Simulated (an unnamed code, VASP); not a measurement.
# Cross-check of ZrSeS between VASP and the unnamed code, part 2 of 3

Aim: how closely do two programs agree when they are given the same cell, functional and k mesh? The cell is taken from a series of runs on this material, whose earlier steps may have relaxed, scaled, displaced or heated it; both programs get it as it stands.

VASP 6.6.1 and the unnamed code.

So far: The starting structure; the unnamed code: zone-centre phonons, PBEsol, pair 1.

## 3. VASP: zone-centre phonons, PBEsol, pair 1

Level of this step: PBEsol; plane waves and PAW (Zr_sv, S, Se) (VASP).

The same cell, functional and mesh now go to VASP, with its own data sets.

Lines of VASP's logs that name or quote its potential files are left out.

Input file INCAR:

```
SYSTEM = ZrSeS
PREC = Accurate
ENCUT = 500
EDIFF = 1E-08
NELM = 120
ISMEAR = 0
SIGMA = 0.01
LREAL = .FALSE.
ALGO = Normal
GGA = PS
NBANDS = 18
LASPH = .TRUE.
LORBIT = 11
LWAVE = .FALSE.
LCHARG = .FALSE.
ISIF = 2
IBRION = 8
GGA_COMPAT = .FALSE.
EFERMI = MIDGAP
NELMDL = -8
KPAR = 2
```

Input file POSCAR:

```
ZrSeS
1.0
    3.6853341510      0.0000000000      0.0000000000
   -1.8426670755      3.1277611362      0.0000000000
    0.0000000000      0.0000000000     30.0000000000
Zr S Se
1 1 1
Direct
    0.9995104324      0.9990208649      0.3349003589
    0.3353023052      0.6706046105      0.3818485389
    0.6651872622      0.3303745246      0.2799177689
```

Input file KPOINTS:

```
Automatic mesh
0
Gamma
12 12 1
0 0 0
```

Potentials, in the order of the species: Zr_sv, S and Se (PBE family, release 64).

Launch:

```
$ mpirun -np 2 vasp_std
```

Numbers of over 12 decimals in the logs are rounded to 6 here.

Output:

```text
[banner, memory and clock lines left out]
running    2 mpi-ranks, on    1 nodes
 distrk:  each k-point on    1 cores,    2 groups
 distr:  one band on    1 cores,    1 groups

 POSCAR found type information on POSCAR ZrS Se
 POSCAR found :  3 types and       3 ions
|                                                                             |
|               ----> ADVICE to this user running VASP <----                  |
|                                                                             |
|     You enforced a specific xc type in the INCAR file but a different       |
|     [... a line on the potential file left out ...]
|     I HOPE YOU KNOW WHAT YOU ARE DOING!                                     |
|                                                                             |

 LDA part: xc-table for (Slater+PW92), standard interpolation
 POSCAR, INCAR and KPOINTS ok, starting setup
 FFT: planning ... GRIDC
 FFT: planning ... GRID_SOFT
 FFT: planning ... GRID
 WAVECAR not read
 entering main loop
       N       E                     dE             d eps       ncg     rms          rms(c)
DAV:   1     0.161772188861E+03    0.16177E+03   -0.98007E+03  2020   0.933E+02
DAV:   2    -0.252783981067E+01   -0.16430E+03   -0.15967E+03  2170   0.212E+02
DAV:   3    -0.226631180624E+02   -0.20135E+02   -0.20084E+02  2742   0.674E+01
DAV:   4    -0.233308923130E+02   -0.66777E+00   -0.66679E+00  2302   0.111E+01
DAV:   5    -0.233540819225E+02   -0.23190E-01   -0.23178E-01  2492   0.191E+00
DAV:   6    -0.233544346550E+02   -0.35273E-03   -0.35261E-03  2256   0.267E-01
DAV:   7    -0.233544477057E+02   -0.13051E-04   -0.13050E-04  2518   0.388E-02
DAV:   8    -0.233544479019E+02   -0.19619E-06   -0.19610E-06  2320   0.629E-03    0.160E+01
DAV:   9    -0.217318374757E+02    0.16226E+01   -0.56024E+00  1716   0.132E+01    0.712E+00
DAV:  10    -0.216344689641E+02    0.97369E-01   -0.66758E-01  2246   0.435E+00    0.246E+00
DAV:  11    -0.216325217642E+02    0.19472E-02   -0.81001E-02  2048   0.167E+00    0.757E-01
DAV:  12    -0.216301920629E+02    0.23297E-02   -0.84588E-03  2160   0.676E-01    0.315E-01
DAV:  13    -0.216293849390E+02    0.80712E-03   -0.18602E-03  2256   0.280E-01    0.984E-02
DAV:  14    -0.216291312324E+02    0.25371E-03   -0.29400E-04  2208   0.935E-02    0.375E-02
[...]
DAV:  24    -0.216298323292E+02   -0.44319E-05   -0.93944E-08  1970   0.795E-04    0.271E-04
DAV:  25    -0.216298364744E+02   -0.41453E-05   -0.13481E-07  1926   0.826E-04    0.148E-04
DAV:  26    -0.216298375677E+02   -0.10932E-05   -0.10050E-08  1822   0.281E-04    0.253E-04
DAV:  27    -0.216298379414E+02   -0.37367E-06   -0.11270E-09  1716   0.139E-04    0.417E-05
DAV:  28    -0.216298380982E+02   -0.15682E-06    0.22032E-10  1504   0.823E-05    0.260E-05
DAV:  29    -0.216298381238E+02   -0.25638E-07    0.86251E-10  1332   0.317E-05    0.872E-06
DAV:  30    -0.216298381341E+02   -0.10262E-07    0.89117E-10  1182   0.215E-05    0.102E-05
DAV:  31    -0.216298381369E+02   -0.28153E-08    0.90465E-10  1212   0.128E-05
   1 F= -.21629838E+02 E0= -.21629838E+02  d E =-.122680-146
 Linear response reoptimize wavefunctions to high precision
DAV:   1    -0.216298381381E+02   -0.12510E-08    0.91695E-10  1358   0.662E-06
DAV:   2    -0.216298381381E+02    0.10914E-10    0.92158E-10  1024   0.202E-06
 Linear response DOF=           9
 Linear response progress:
  Degree of freedom:   1/  9
       N       E                     dE             d eps       ncg     rms          rms(c)
RMM:   1    -0.716397966795E+00   -0.71640E+00    0.29954E+00  2911   0.147E+01
RMM:   2    -0.662567835414E+00    0.53830E-01   -0.21894E-01  4267   0.288E+00    0.233E-01
RMM:   3    -0.664850270727E+00   -0.22824E-02   -0.40141E-02  5057   0.906E-01    0.963E-02
RMM:   4    -0.667346859391E+00   -0.24966E-02   -0.95333E-03  6495   0.333E-01    0.545E-02
RMM:   5    -0.667710354812E+00   -0.36350E-03   -0.60006E-04  6649   0.107E-01    0.227E-02
RMM:   6    -0.667660200339E+00    0.50154E-04   -0.13559E-04  6754   0.545E-02    0.432E-03
[...]
RMM:  15    -0.104014733760E+00   -0.26718E-07   -0.34417E-07  7103   0.460E-05    0.276E-06
RMM:  16    -0.104014743174E+00   -0.94136E-08   -0.11822E-07  7135   0.286E-05    0.194E-06
RMM:  17    -0.104014738231E+00    0.49424E-08   -0.11417E-07  6866   0.193E-05    0.135E-06
RMM:  18    -0.104014740134E+00   -0.19024E-08   -0.35684E-08  6634   0.145E-05    0.802E-07
 first order change of Fermi-energy  -0.38703E-03
 force on displaced ion       2 direction 1 :  -5.018   0.012  -0.000
 Linear response progress:
  Degree of freedom:   5/  9
       N       E                     dE             d eps       ncg     rms          rms(c)
RMM:   1    -0.116131582950E+00   -0.11613E+00   -0.12559E-01  4022   0.176E+00
RMM:   2    -0.102471941184E+00    0.13660E-01   -0.12932E-02  3161   0.548E-01    0.138E-01
RMM:   3    -0.102901207321E+00   -0.42927E-03   -0.13630E-03  3289   0.181E-01    0.686E-02
RMM:   4    -0.103370268779E+00   -0.46906E-03   -0.45190E-04  3282   0.924E-02    0.216E-02
RMM:   5    -0.103454862782E+00   -0.84594E-04   -0.12629E-04  3716   0.401E-02    0.122E-02
RMM:   6    -0.103438558553E+00    0.16304E-04   -0.21822E-05  3770   0.165E-02    0.421E-03
RMM:   7    -0.103451206143E+00   -0.12648E-04   -0.32500E-06  3830   0.766E-03    0.197E-03
[...]
RMM:  11    -0.142339597672E+00    0.21885E-05   -0.16725E-07  3723   0.804E-04    0.192E-04
RMM:  12    -0.142338095438E+00    0.15022E-05   -0.26852E-06  3507   0.673E-04    0.151E-04
RMM:  13    -0.142337661805E+00    0.43363E-06   -0.10409E-06  3637   0.443E-04    0.466E-05
RMM:  14    -0.142337394503E+00    0.26730E-06    0.19364E-07  3877   0.238E-04    0.259E-05
RMM:  15    -0.142337498903E+00   -0.10440E-06   -0.24508E-07  3774   0.146E-04    0.151E-05
RMM:  16    -0.142337417915E+00    0.80988E-07    0.36546E-07  3675   0.105E-04    0.131E-05
RMM:  17    -0.142337401317E+00    0.16599E-07    0.81398E-09  3811   0.674E-05    0.578E-06
RMM:  18    -0.142337402371E+00   -0.10539E-08    0.93731E-08  3719   0.448E-05    0.222E-06
 first order change of Fermi-energy  -0.11305E+01
 force on displaced ion       2 direction 3 :  -0.000  -0.148  -9.410
 Linear response progress:
  Degree of freedom:   7/  9
       N       E                     dE             d eps       ncg     rms          rms(c)
RMM:   1    -0.844531231168E-01   -0.84453E-01   -0.22789E-02  6796   0.124E+00
RMM:   2    -0.782401795682E-01    0.62129E-02   -0.79456E-03  5276   0.376E-01    0.922E-02
RMM:   3    -0.785996052188E-01   -0.35943E-03   -0.11183E-03  5810   0.131E-01    0.537E-02
RMM:   4    -0.790379205139E-01   -0.43832E-03   -0.33144E-04  5630   0.808E-02    0.976E-03
RMM:   5    -0.790140457638E-01    0.23875E-04   -0.10541E-04  6251   0.333E-02    0.594E-03
RMM:   6    -0.790199131396E-01   -0.58674E-05   -0.22174E-05  6669   0.147E-02    0.337E-03
RMM:   7    -0.790300966144E-01   -0.10183E-04   -0.22448E-06  6823   0.655E-03    0.219E-03
RMM:   8    -0.790346174157E-01   -0.45208E-05   -0.87359E-06  6631   0.359E-03    0.479E-04
RMM:   9    -0.790363478255E-01   -0.17304E-05    0.79397E-06  6962   0.179E-03    0.327E-04
RMM:  10    -0.790366463998E-01   -0.29857E-06   -0.21277E-06  7048   0.912E-04    0.103E-04
RMM:  11    -0.790367542548E-01   -0.10785E-06    0.23474E-06  7146   0.462E-04    0.109E-04
RMM:  12    -0.790368464178E-01   -0.92163E-07   -0.94170E-07  6728   0.268E-04    0.625E-05
RMM:  13    -0.790367279282E-01    0.11849E-06    0.62219E-07  6869   0.158E-04    0.199E-05
RMM:  14    -0.790367608692E-01   -0.32941E-07   -0.35821E-07  7159   0.914E-05    0.848E-06
RMM:  15    -0.790367685180E-01   -0.76489E-08    0.14596E-07  7273   0.495E-05    0.749E-06
RMM:  16    -0.790367784105E-01   -0.98925E-08   -0.11158E-07  7095   0.288E-05    0.813E-06
RMM:  17    -0.790368223093E-01   -0.43899E-07    0.39430E-08  6294   0.235E-05    0.745E-06
 first order change of Fermi-energy  -0.43939E-03
 force on displaced ion       3 direction 1 :  -3.331  -0.006   0.001
 Linear response progress:
  Degree of freedom:   8/  9
       N       E                     dE             d eps       ncg     rms          rms(c)
RMM:   1    -0.839222415405E-01   -0.83922E-01   -0.23255E-02  3955   0.124E+00
RMM:   2    -0.777898570468E-01    0.61324E-02   -0.81673E-03  3086   0.375E-01    0.927E-02
RMM:   3    -0.781531152933E-01   -0.36326E-03   -0.12076E-03  3367   0.132E-01    0.541E-02
RMM:   4    -0.785894723006E-01   -0.43636E-03   -0.32348E-04  3260   0.809E-02    0.976E-03
RMM:   5    -0.785685262525E-01    0.20946E-04   -0.10308E-04  3670   0.330E-02    0.609E-03
RMM:   6    -0.785735031922E-01   -0.49769E-05   -0.20641E-05  3873   0.148E-02    0.323E-03
RMM:   7    -0.785831773831E-01   -0.96742E-05   -0.44367E-06  3907   0.647E-03    0.193E-03
RMM:   8    -0.785870985313E-01   -0.39211E-05   -0.92629E-06  3865   0.348E-03    0.518E-04
RMM:   9    -0.785885257710E-01   -0.14272E-05    0.41903E-06  4066   0.174E-03    0.318E-04
RMM:  10    -0.785893799207E-01   -0.85415E-06   -0.27902E-06  3995   0.914E-04    0.654E-05
RMM:  11    -0.785892406212E-01    0.13930E-06    0.14572E-06  4137   0.481E-04    0.596E-05
RMM:  12    -0.785893739079E-01   -0.13329E-06   -0.10814E-06  4035   0.263E-04    0.183E-05
RMM:  13    -0.785893310922E-01    0.42816E-07    0.29774E-07  4165   0.144E-04    0.905E-06
RMM:  14    -0.785893059439E-01    0.25148E-07   -0.37750E-07  4127   0.778E-05    0.854E-06
RMM:  15    -0.785893396932E-01   -0.33749E-07    0.14751E-08  3943   0.448E-05    0.412E-06
RMM:  16    -0.785893479566E-01   -0.82634E-08   -0.94422E-08  4140   0.269E-05    0.140E-06
 first order change of Fermi-energy  -0.37926E-01
 force on displaced ion       3 direction 2 :   0.000  -3.402  -0.242
 Linear response progress:
  Degree of freedom:   9/  9
       N       E                     dE             d eps       ncg     rms          rms(c)
RMM:   1    -0.127354978890E+00   -0.12735E+00   -0.18086E-02  3964   0.127E+00
RMM:   2    -0.119478632315E+00    0.78763E-02   -0.70703E-03  3064   0.383E-01    0.174E-01
RMM:   3    -0.119556756147E+00   -0.78124E-04   -0.78635E-04  3215   0.134E-01    0.117E-01
RMM:   4    -0.119708098595E+00   -0.15134E-03   -0.36826E-04  3399   0.750E-02    0.272E-02
RMM:   5    -0.119738815319E+00   -0.30717E-04   -0.97592E-05  3660   0.386E-02    0.922E-03
RMM:   6    -0.119713625706E+00    0.25190E-04   -0.28274E-05  3820   0.184E-02    0.471E-03
RMM:   7    -0.119707680098E+00    0.59456E-05   -0.53947E-06  3727   0.999E-03    0.989E-04
RMM:   8    -0.119712271592E+00   -0.45915E-05   -0.83643E-06  3848   0.470E-03    0.985E-04
RMM:   9    -0.119712303784E+00   -0.32191E-07   -0.86536E-07  3911   0.252E-03    0.497E-04
RMM:  10    -0.119712895565E+00   -0.59178E-06    0.90072E-07  3981   0.132E-03    0.255E-04
RMM:  11    -0.119712037641E+00    0.85792E-06    0.32692E-07  3966   0.647E-04    0.117E-04
RMM:  12    -0.119712130144E+00   -0.92503E-07   -0.11267E-06  3733   0.403E-04    0.958E-05
RMM:  13    -0.119712113387E+00    0.16757E-07    0.17674E-08  3789   0.235E-04    0.398E-05
RMM:  14    -0.119712220507E+00   -0.10712E-06   -0.57432E-07  3585   0.183E-04    0.575E-05
RMM:  15    -0.119712240627E+00   -0.20120E-07   -0.17041E-07  3852   0.109E-04    0.315E-05
RMM:  16    -0.119712268902E+00   -0.28274E-07   -0.20127E-07  3859   0.659E-05    0.930E-06
RMM:  17    -0.119712305117E+00   -0.36216E-07   -0.80537E-08  3991   0.390E-05    0.130E-05
RMM:  18    -0.119712338553E+00   -0.33436E-07   -0.28745E-08  3445   0.392E-05    0.106E-05
RMM:  19    -0.119712360100E+00   -0.21547E-07   -0.46484E-08  3799   0.219E-05    0.515E-06
RMM:  20    -0.119712360969E+00   -0.86861E-09   -0.25872E-08  3636   0.151E-05    0.302E-06
 first order change of Fermi-energy  -0.61585E+00
 force on displaced ion       3 direction 3 :   0.000  -0.261  -9.666
 Linear response finished
```

From OUTCAR (step 3):

```text
ion  position               nearest neighbor table
   1  1.000  0.999  0.335-   2 2.53   2 2.54   2 2.54   3 2.66   3 2.68   3 2.68
   2  0.335  0.671  0.382-   1 2.53   1 2.54   1 2.54
   3  0.665  0.330  0.280-   1 2.66   1 2.68   1 2.68

  LATTYP: Found a base centered orthorhombic cell.
 ALAT       =     3.6853341510
 B/A-ratio  =     1.6974097914
 C/A-ratio  =     8.1403744602

 Subroutine GETGRP returns: Found  2 space group operations
 (whereof  2 operations were pure point group operations)

The static configuration has the point symmetry C_1h.

 Found     43 irreducible k-points:

   k-points           NKPTS =     43   k-points in BZ     NKDIM =     43   number of bands    NBANDS=     18

   dimension x,y,z NGX =    28 NGY =   28 NGZ =  224
   dimension x,y,z NGXF=    56 NGYF=   56 NGZF=  448

   ENCUT  =  500.0 eV  36.75 Ry    6.06 a.u.   6.72  6.62 54.70*2*pi/ulx,y,z

   NELECT =      24.0000    total number of electrons

 k-points in reciprocal lattice and weights: Automatic mesh
   0.00000000  0.00000000  0.00000000       0.007
   0.08333333  0.00000000  0.00000000       0.028
   0.16666667  0.00000000  0.00000000       0.028
   0.25000000  0.00000000  0.00000000       0.028
   0.33333333  0.00000000  0.00000000       0.028
   0.41666667  0.00000000  0.00000000       0.028
   0.50000000  0.00000000  0.00000000       0.014
   0.00000000  0.08333333  0.00000000       0.014
   0.08333333  0.08333333  0.00000000       0.028
[...]
0.16666667  0.41666667  0.00000000       0.014
   0.00000000  0.50000000  0.00000000       0.007

 average (electrostatic) potential at core
       1 -87.4115       2 -94.5762       3 -60.8175

  Total        0.2778829      1.1257002      0.0512340      0.0000000      0.0018841      0.0000000
  in kB        1.2874805      5.2155682      0.2373764      0.0000000      0.0087293      0.0000000
  external PRESSURE =       2.2468084 kB  Pullay stress =       0.0000000 kB

  energy-cutoff  :      500.00
  volume of cell :      345.81
      direct lattice vectors                 reciprocal lattice vectors
     3.685334151  0.000000000  0.000000000     0.271345815  0.159858755  0.000000000
    -1.842667076  3.127761136  0.000000000     0.000000000  0.319717509  0.000000000
     0.000000000  0.000000000 30.000000000     0.000000000  0.000000000  0.033333333

 POSITION                                       TOTAL-FORCE (eV/Angst)
 -----------------------------------------------------------------------------------
      1.84267      3.12470     10.04701         0.000000      0.000429      0.008238
     -0.00000      2.09749     11.45546        -0.000000      0.000380      0.018525
      1.84267      1.03333      8.39753        -0.000000     -0.000809     -0.026763
 -----------------------------------------------------------------------------------
    total drift:                                0.000001     -0.000126      0.000092

 Eigenvectors and eigenvalues of the dynamical matrix
 ----------------------------------------------------

   1 f  =    9.787763 THz    61.498331 2PiTHz  326.484644 cm-1    40.478919 meV
             X         Y         Z           dx          dy          dz
      1.842667  3.124699 10.047011     0.000000   -0.020570   -0.577200
     -0.000000  2.097491 11.455456     0.000000    0.028005    0.809110
      1.842667  1.033333  8.397533    -0.000000    0.004250    0.104674

   2 f  =    6.946821 THz    43.648161 2PiTHz  231.720993 cm-1    28.729729 meV
             X         Y         Z           dx          dy          dz
      1.842667  3.124699 10.047011    -0.000000    0.012777    0.463673
     -0.000000  2.097491 11.455456     0.000000    0.038078    0.429947
      1.842667  1.033333  8.397533    -0.000000   -0.037571   -0.772740

   3 f  =    6.745602 THz    42.383870 2PiTHz  225.009079 cm-1    27.897558 meV
             X         Y         Z           dx          dy          dz
      1.842667  3.124699 10.047011    -0.266366   -0.000000   -0.000000
     -0.000000  2.097491 11.455456     0.916670    0.000000   -0.000000
      1.842667  1.033333  8.397533    -0.297935   -0.000000    0.000000

   4 f  =    6.731925 THz    42.297932 2PiTHz  224.552845 cm-1    27.840992 meV
             X         Y         Z           dx          dy          dz
      1.842667  3.124699 10.047011     0.000000   -0.260336   -0.002861
     -0.000000  2.097491 11.455456    -0.000000    0.914473   -0.042611
      1.842667  1.033333  8.397533     0.000000   -0.305336    0.030179

   5 f  =    3.508154 THz    22.042382 2PiTHz  117.019422 cm-1    14.508553 meV
             X         Y         Z           dx          dy          dz
      1.842667  3.124699 10.047011    -0.000000    0.700179   -0.026664
     -0.000000  2.097491 11.455456     0.000000   -0.039351    0.000210
      1.842667  1.033333  8.397533     0.000000   -0.711818    0.028364

   6 f  =    3.472552 THz    21.818689 2PiTHz  115.831875 cm-1    14.361316 meV
             X         Y         Z           dx          dy          dz
      1.842667  3.124699 10.047011     0.691980    0.000000   -0.000000
     -0.000000  2.097491 11.455456    -0.033311   -0.000000    0.000000
      1.842667  1.033333  8.397533    -0.721148   -0.000000    0.000000

   7 f/i=    0.001764 THz     0.011083 2PiTHz    0.058840 cm-1     0.007295 meV
             X         Y         Z           dx          dy          dz
      1.842667  3.124699 10.047011     0.000000   -0.006783   -0.671628
     -0.000000  2.097491 11.455456     0.000000   -0.004080   -0.398314
      1.842667  1.033333  8.397533     0.000000   -0.006295   -0.624628

   8 f/i=    0.003067 THz     0.019271 2PiTHz    0.102308 cm-1     0.012685 meV
             X         Y         Z           dx          dy          dz
      1.842667  3.124699 10.047011     0.670979   -0.000000    0.000000
     -0.000000  2.097491 11.455456     0.398254   -0.000000    0.000000
      1.842667  1.033333  8.397533     0.625445   -0.000000    0.000000

   9 f/i=    0.035911 THz     0.225637 2PiTHz    1.197870 cm-1     0.148517 meV
             X         Y         Z           dx          dy          dz
      1.842667  3.124699 10.047011    -0.000000   -0.664336    0.006664
     -0.000000  2.097491 11.455456    -0.000000   -0.399925    0.004203
      1.842667  1.033333  8.397533    -0.000000   -0.631360    0.006343

 ELASTIC MODULI CONTR FROM IONIC RELAXATION (kBar)
 Direction    XX          YY          ZZ          XY          YZ          ZX
 --------------------------------------------------------------------------------
 XX         -94.7228    -53.1836   -132.8380     -0.0000     51.9735      0.0000
 YY         -53.1836    -99.6380   -134.8884     -0.0000    -60.7199      0.0000
 ZZ        -132.8380   -134.8884   -242.7017     -0.0000     -4.2175      0.0000
 XY          -0.0000     -0.0000     -0.0000    -22.1095     -0.0000     53.3796
 YZ          51.9735    -60.7199     -4.2175     -0.0000   -154.9937      0.0000
 ZX           0.0000      0.0000      0.0000     53.3796      0.0000   -132.2320
 --------------------------------------------------------------------------------
```

## 4. Side by side

Known differences besides the potentials themselves: fixed occupations in the unnamed code, narrow Gaussian smearing in VASP; the unnamed code cuts the interaction across the vacuum, VASP repeats the sheet without a dipole correction; the data sets hold 34 valence electrons in the unnamed code (on its PAW soft_1 files) and 24 in VASP; the cutoff is 420 eV in the unnamed code and 500 eV in VASP; the unnamed code makes its cores anew for this functional, VASP keeps those of its PBE data sets. Total energies have different zeros and are not compared.

Zone-centre modes by rising frequency (cm⁻¹; imaginary ones negative):

```
program                                                       modes
 unnamed    0.0, 0.0, 0.0, 114.9, 114.9, 223.8, 224.4, 231.2, 326.5
   VASP  -1.2, -0.1, -0.1, 115.8, 117.0, 224.6, 225.0, 231.7, 326.5
```

The two lists differ in the order or number of single and degenerate modes, so they aren't paired one by one; the r.m.s. figure in the results sets the two lists side by side in order. Where the cell holds vacuum, a pressure given here is an average over it and none of the material.

(Continued in part 3 of 3.)

[Lines on the potential files, build, host, timing and source positions are cut from VASP's logs without a mark.]

[Logs are printed without paths, hosts, clocks, repeated set-up lines and the standing remarks that a program may print on its own settings, such as how far it seeks lower states.]

[Hosts, paths, dates, database ids (printed as entryN), source tags and the programs' standing remarks are cut or masked in the printed files.]

[VASP runs that did not converge can be left out without a line of their own.]
